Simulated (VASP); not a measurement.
The cell holds one Be (hcp) (0 0 0 1) slab, with vacuum along c, ions free to move until forces fall under 0.03 eV/Å, no reconstruction beyond this cell, dipole correction on.

```yaml
crystal:
  lattice:
    - [2.26684, 0.00000, 0.00000]
    - [-1.13342, 1.96314, 0.00000]
    - [0.00000, 0.00000, 25.57975]
  atoms:
    - { symbol: Be, position: [0.66667, 0.33333, 0.39376] }
    - { symbol: Be, position: [0.33333, 0.66667, 0.32069] }
    - { symbol: Be, position: [0.66667, 0.33333, 0.53547] }
    - { symbol: Be, position: [0.33333, 0.66667, 0.46453] }
    - { symbol: Be, position: [0.66667, 0.33333, 0.67931] }
    - { symbol: Be, position: [0.33333, 0.66667, 0.60624] }
```

Method: PBE GGA, VASP's PBE PAW potentials (set 64) (plane waves; VASP 6.6.1). Numerical set-up: 400 eV cut-off, 14×14×1 Γ-centred mesh, first-order Methfessel-Paxton smearing of 0.10 eV, potentials Be.

Slab and bulk use different k-meshes, so the surface energy is good to a few per cent at best.

surface energy: 107 meV/Å²
work function: 5.50 eV
band gap (on the k-mesh): none (metal, semimetal or under 0.01 eV)

The cell is a thin slab with vacuum, built from Be (hcp): (001) face.
